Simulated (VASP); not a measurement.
Level of theory: PBE GGA, VASP's PBE PAW potentials (set 64) (plane waves; VASP).

Input for VASP

**POSCAR**
```
Si slab of Si/Ag
1
    7.6805940000     0.0000000000     0.0000000000
   -3.8402970000     6.6515890000     0.0000000000
    0.0000000000     0.0000000000    22.0550760000
Si
24
Direct
  0.3333330000   0.1666670000   0.3756000000
  0.0000000000   0.0000000000   0.3400580000
  0.1666670000   0.3333330000   0.5177710000
  0.3333330000   0.1666670000   0.4822290000
  0.0000000000   0.0000000000   0.6599420000
  0.1666670000   0.3333330000   0.6244000000
  0.3333330000   0.6666670000   0.3756000000
  0.0000000000   0.5000000000   0.3400580000
  0.1666670000   0.8333330000   0.5177710000
  0.3333330000   0.6666670000   0.4822290000
  0.0000000000   0.5000000000   0.6599420000
  0.1666670000   0.8333330000   0.6244000000
  0.8333330000   0.1666670000   0.3756000000
  0.5000000000   0.0000000000   0.3400580000
  0.6666670000   0.3333330000   0.5177710000
  0.8333330000   0.1666670000   0.4822290000
  0.5000000000   0.0000000000   0.6599420000
  0.6666670000   0.3333330000   0.6244000000
  0.8333330000   0.6666670000   0.3756000000
  0.5000000000   0.5000000000   0.3400580000
  0.6666670000   0.8333330000   0.5177710000
  0.8333330000   0.6666670000   0.4822290000
  0.5000000000   0.5000000000   0.6599420000
  0.6666670000   0.8333330000   0.6244000000
```

**KPOINTS**
```
Automatic mesh
0
Gamma
4 4 1
0 0 0
```

INCAR:
```
SYSTEM = Si slab of Si/Ag
PREC = Normal
ENCUT = 350
EDIFF = 1E-5
NELM = 100
ALGO = Normal
LREAL = Auto
LASPH = .TRUE.
ISMEAR = 1
SIGMA = 0.1
GGA = PE
LWAVE = .TRUE.
LCHARG = .FALSE.
NELMIN = 4
LDIPOL = .TRUE.
IDIPOL = 3
DIPOL = 0.5 0.5 0.5
SYMPREC = 1E-4
IBRION = 2
ISIF = 2
NSW = 70
EDIFFG = -0.03
```

POTCAR, in this order: Si (PBE.64 set). Program: vasp_std.

The resulting files:

File OSZICAR:
```
       N       E                     dE             d eps       ncg     rms          rms(c)
DAV:   1     0.405771449578E+03    0.40577E+03   -0.26035E+04   488   0.860E+02
DAV:   2    -0.815391548395E+02   -0.48731E+03   -0.47412E+03   664   0.180E+02
DAV:   3    -0.121555476398E+03   -0.40016E+02   -0.38960E+02   595   0.520E+01
DAV:   4    -0.123100483323E+03   -0.15450E+01   -0.15311E+01   736   0.118E+01
DAV:   5    -0.123154772739E+03   -0.54289E-01   -0.54230E-01   736   0.207E+00    0.160E+01
DAV:   6    -0.121064144636E+03    0.20906E+01   -0.26974E+00   571   0.390E+00    0.950E+00
DAV:   7    -0.120329053007E+03    0.73509E+00   -0.23718E+00   568   0.400E+00    0.140E+00
DAV:   8    -0.120332020791E+03   -0.29678E-02   -0.17425E-01   696   0.139E+00    0.662E-01
DAV:   9    -0.120330021076E+03    0.19997E-02   -0.29404E-02   584   0.506E-01    0.276E-01
DAV:  10    -0.120329378990E+03    0.64209E-03   -0.35018E-03   696   0.180E-01    0.167E-01
DAV:  11    -0.120328427635E+03    0.95136E-03   -0.21530E-03   600   0.113E-01    0.570E-02
DAV:  12    -0.120328315127E+03    0.11251E-03   -0.56817E-04   600   0.523E-02    0.403E-02
DAV:  13    -0.120328489703E+03   -0.17458E-03   -0.91940E-04   536   0.735E-02    0.291E-02
DAV:  14    -0.120328644314E+03   -0.15461E-03   -0.86721E-05   616   0.323E-02    0.212E-02
DAV:  15    -0.120328877041E+03   -0.23273E-03   -0.48447E-05   480   0.221E-02    0.132E-02
DAV:  16    -0.120329004071E+03   -0.12703E-03   -0.57866E-05   416   0.149E-02    0.110E-02
DAV:  17    -0.120329175739E+03   -0.17167E-03   -0.20692E-05   400   0.921E-03    0.434E-03
DAV:  18    -0.120329333351E+03   -0.15761E-03   -0.92513E-06   376   0.886E-03    0.610E-03
DAV:  19    -0.120329441791E+03   -0.10844E-03   -0.10157E-05   376   0.546E-03    0.176E-03
DAV:  20    -0.120329469420E+03   -0.27629E-04   -0.11656E-06   336   0.325E-03    0.161E-03
DAV:  21    -0.120329479005E+03   -0.95850E-05   -0.73199E-07   320   0.185E-03
   1 F= -.12032948E+03 E0= -.12033662E+03  d E =-.120329E+03
       N       E                     dE             d eps       ncg     rms          rms(c)
DAV:   1    -0.120530637135E+03   -0.20117E+00   -0.41245E+00   498   0.619E+00    0.835E-01
DAV:   2    -0.120552877672E+03   -0.22241E-01   -0.28033E-01   624   0.161E+00    0.342E-01
DAV:   3    -0.120552255044E+03    0.62263E-03   -0.17334E-02   664   0.401E-01    0.208E-01
DAV:   4    -0.120551985272E+03    0.26977E-03   -0.14039E-03   632   0.127E-01    0.960E-02
DAV:   5    -0.120552076494E+03   -0.91223E-04   -0.50370E-04   640   0.680E-02    0.211E-02
DAV:   6    -0.120552070133E+03    0.63610E-05   -0.67187E-05   544   0.273E-02
   2 F= -.12055207E+03 E0= -.12055721E+03  d E =-.222591E+00
       N       E                     dE             d eps       ncg     rms          rms(c)
DAV:   1    -0.120564721411E+03   -0.12645E-01   -0.36326E-01   493   0.183E+00    0.246E-01
DAV:   2    -0.120566556146E+03   -0.18347E-02   -0.24427E-02   624   0.474E-01    0.942E-02
DAV:   3    -0.120566582701E+03   -0.26556E-04   -0.14955E-03   691   0.117E-01    0.566E-02
DAV:   4    -0.120566595024E+03   -0.12323E-04   -0.88200E-05   616   0.338E-02    0.256E-02
DAV:   5    -0.120566620019E+03   -0.24995E-04   -0.32253E-05   467   0.179E-02    0.501E-03
DAV:   6    -0.120566626805E+03   -0.67862E-05   -0.45812E-06   328   0.786E-03
   3 F= -.12056663E+03 E0= -.12057075E+03  d E =-.237148E+00
       N       E                     dE             d eps       ncg     rms          rms(c)
DAV:   1    -0.120566844435E+03   -0.22442E-03   -0.75101E-03   503   0.262E-01    0.345E-02
DAV:   2    -0.120566885365E+03   -0.40930E-04   -0.49980E-04   624   0.680E-02    0.132E-02
DAV:   3    -0.120566890098E+03   -0.47332E-05   -0.26081E-05   424   0.168E-02    0.768E-03
DAV:   4    -0.120566896553E+03   -0.64553E-05   -0.50237E-06   312   0.840E-03
   4 F= -.12056690E+03 E0= -.12057087E+03  d E =-.237418E+00
       N       E                     dE             d eps       ncg     rms          rms(c)
DAV:   1    -0.120579583585E+03   -0.12693E-01   -0.13911E-01   541   0.129E+00    0.201E-01
DAV:   2    -0.120579994041E+03   -0.41046E-03   -0.11533E-02   656   0.330E-01    0.821E-02
DAV:   3    -0.120580003328E+03   -0.92864E-05   -0.60692E-04   590   0.824E-02    0.409E-02
DAV:   4    -0.120579987330E+03    0.15998E-04   -0.65876E-05   584   0.259E-02    0.194E-02
DAV:   5    -0.120579985429E+03    0.19010E-05   -0.14417E-05   369   0.155E-02
   5 F= -.12057999E+03 E0= -.12058431E+03  d E =-.130889E-01
       N       E                     dE             d eps       ncg     rms          rms(c)
DAV:   1    -0.120582046792E+03   -0.20595E-02   -0.13749E-01   556   0.128E+00    0.202E-01
DAV:   2    -0.120582483010E+03   -0.43622E-03   -0.11504E-02   656   0.329E-01    0.804E-02
DAV:   3    -0.120582492336E+03   -0.93258E-05   -0.58639E-04   590   0.808E-02    0.408E-02
DAV:   4    -0.120582475662E+03    0.16673E-04   -0.63200E-05   584   0.253E-02    0.194E-02
DAV:   5    -0.120582473610E+03    0.20520E-05   -0.14941E-05   369   0.155E-02
   6 F= -.12058247E+03 E0= -.12058709E+03  d E =-.155771E-01
       N       E                     dE             d eps       ncg     rms          rms(c)
DAV:   1    -0.120582881160E+03   -0.40550E-03   -0.10768E-02   525   0.360E-01    0.566E-02
DAV:   2    -0.120582912569E+03   -0.31409E-04   -0.87093E-04   656   0.912E-02    0.235E-02
DAV:   3    -0.120582912934E+03   -0.36529E-06   -0.47494E-05   488   0.233E-02    0.113E-02
DAV:   4    -0.120582912014E+03    0.92033E-06   -0.52643E-06   342   0.895E-03
   7 F= -.12058291E+03 E0= -.12058745E+03  d E =-.160155E-01
       N       E                     dE             d eps       ncg     rms          rms(c)
DAV:   1    -0.120583553979E+03   -0.64105E-03   -0.11957E-02   488   0.299E-01    0.330E-02
DAV:   2    -0.120583616899E+03   -0.62920E-04   -0.72674E-04   592   0.884E-02    0.170E-02
DAV:   3    -0.120583613538E+03    0.33612E-05   -0.31933E-05   457   0.205E-02    0.130E-02
DAV:   4    -0.120583612481E+03    0.10568E-05   -0.80934E-06   274   0.963E-03
   8 F= -.12058361E+03 E0= -.12058808E+03  d E =-.700467E-03
       N       E                     dE             d eps       ncg     rms          rms(c)
DAV:   1    -0.120584568522E+03   -0.95498E-03   -0.10718E-01   488   0.897E-01    0.102E-01
DAV:   2    -0.120585147729E+03   -0.57921E-03   -0.65716E-03   592   0.265E-01    0.507E-02
DAV:   3    -0.120585119052E+03    0.28678E-04   -0.32091E-04   686   0.623E-02    0.407E-02
DAV:   4    -0.120585113326E+03    0.57256E-05   -0.42605E-05   536   0.197E-02
   9 F= -.12058511E+03 E0= -.12058938E+03  d E =-.220131E-02
```

File OUTCAR:
```
------------------------ aborting loop because EDIFF is reached ----------------------------------------
  FORCE on cell =-STRESS in cart. coord.  units (eV):
  Direction    XX          YY          ZZ          XY          YZ          ZX
  --------------------------------------------------------------------------------------
  Total        4.2246445      4.2246439      0.4325974     -0.0000000      0.0000000      0.0000000
  in kB        6.0071985      6.0071975      0.6151282     -0.0000000      0.0000000      0.0000000
  external PRESSURE =       4.2098414 kB  Pullay stress =       0.0000000 kB
  volume of cell :     1126.75
      direct lattice vectors                 reciprocal lattice vectors
     7.680594000  0.000000000  0.000000000     0.130198263  0.075170008  0.000000000
    -3.840297000  6.651589000  0.000000000     0.000000000  0.150340016  0.000000000
     0.000000000  0.000000000 22.055076000     0.000000000  0.000000000  0.045341036
 POSITION                                       TOTAL-FORCE (eV/Angst)
 -----------------------------------------------------------------------------------
      1.92014      1.10860      8.21682         0.000000      0.000000     -0.005811
     -0.00000      0.00000      7.52156         0.000000     -0.000000     -0.022859
      0.00000      2.21719     11.41011         0.000000      0.000000      0.002867
      1.92014      1.10860     10.64497        -0.000000     -0.000000     -0.002867
      0.00000      0.00000     14.53351         0.000000      0.000000      0.022859
      0.00000      2.21719     13.83826        -0.000000      0.000000      0.005811
     -0.00000      4.43439      8.21682         0.000000     -0.000000     -0.005811
     -1.92015      3.32579      7.52156         0.000000     -0.000000     -0.022859
     -1.92014      5.54299     11.41011         0.000000      0.000000      0.002867
     -0.00000      4.43439     10.64497        -0.000000     -0.000000     -0.002867
      5.76045      3.32579     14.53351        -0.000000      0.000000      0.022859
     -1.92014      5.54299     13.83826        -0.000000     -0.000000      0.005811
      5.76044      1.10860      8.21682        -0.000000     -0.000000     -0.005811
      3.84030      0.00000      7.52156        -0.000000     -0.000000     -0.022859
      3.84030      2.21719     11.41011         0.000000      0.000000      0.002867
      5.76044      1.10860     10.64497        -0.000000     -0.000000     -0.002867
      3.84030      0.00000     14.53351        -0.000000      0.000000      0.022859
      3.84030      2.21719     13.83826        -0.000000      0.000000      0.005811
      3.84029      4.43439      8.21682         0.000000     -0.000000     -0.005811
      1.92015      3.32579      7.52156        -0.000000     -0.000000     -0.022859
      1.92015      5.54299     11.41011         0.000000      0.000000      0.002867
      3.84029      4.43439     10.64497        -0.000000     -0.000000     -0.002867
      1.92015      3.32579     14.53351        -0.000000      0.000000      0.022859
      1.92015      5.54299     13.83826        -0.000000      0.000000      0.005811
 -----------------------------------------------------------------------------------
    total drift:                               -0.000000     -0.000000      0.000000
  FREE ENERGIE OF THE ION-ELECTRON SYSTEM (eV)
  ---------------------------------------------------
  free  energy   TOTEN  =      -120.5851133260 eV

  energy  without entropy=     -120.5979243703  energy(sigma->0) =     -120.58938367

 reached required accuracy - stopping structural energy minimisation
```
(Selected blocks of OUTCAR.)

### CONTCAR
```
Si slab of Si/Ag
   1.00000000000000
     7.6805940000000001    0.0000000000000000    0.0000000000000000
    -3.8402970000000001    6.6515890000000004    0.0000000000000000
     0.0000000000000000    0.0000000000000000   22.0550759999999997
  Si
    24
Direct
     0.3333330000000032    0.1666669999999968    0.3725590607764432
     0.0000000000000000    0.0000000000000000    0.3410355249541852
     0.1666669999999968    0.3333330000000032    0.5173461236291084
     0.3333330000000032    0.1666669999999968    0.4826538763708915
     0.0000000000000000    0.0000000000000000    0.6589644750458146
     0.1666669999999968    0.3333330000000032    0.6274409392235569
     0.3333330000000032    0.6666669999999968    0.3725590607764432
     0.0000000000000000    0.5000000000000000    0.3410355249541852
     0.1666669999999968    0.8333330000000032    0.5173461236291084
     0.3333330000000032    0.6666669999999968    0.4826538763708915
     1.0000000000000000    0.5000000000000000    0.6589644750458146
     0.1666669999999968    0.8333330000000032    0.6274409392235569
     0.8333330000000032    0.1666669999999968    0.3725590607764432
     0.5000000000000000    0.0000000000000000    0.3410355249541852
     0.6666669999999968    0.3333330000000032    0.5173461236291084
     0.8333330000000032    0.1666669999999968    0.4826538763708915
     0.5000000000000000    0.0000000000000000    0.6589644750458146
     0.6666669999999968    0.3333330000000032    0.6274409392235569
     0.8333330000000032    0.6666669999999968    0.3725590607764432
     0.5000000000000000    0.5000000000000000    0.3410355249541852
     0.6666669999999968    0.8333330000000032    0.5173461236291084
     0.8333330000000032    0.6666669999999968    0.4826538763708915
     0.5000000000000000    0.5000000000000000    0.6589644750458146
     0.6666669999999968    0.8333330000000032    0.6274409392235569
```

The cell is a thin slab with vacuum, built from Si (diamond) and cut so that its surface is hexagonal. It holds no Ag: the title names the contact that the slab is meant for. Both faces are bare, with dangling bonds, and the symmetry of the starting positions keeps them from reconstructing, as the real surface does. The run has no spin polarisation and holds the cell fixed, so the result is the relaxed ideal surface, not the ground state of a clean Si surface.
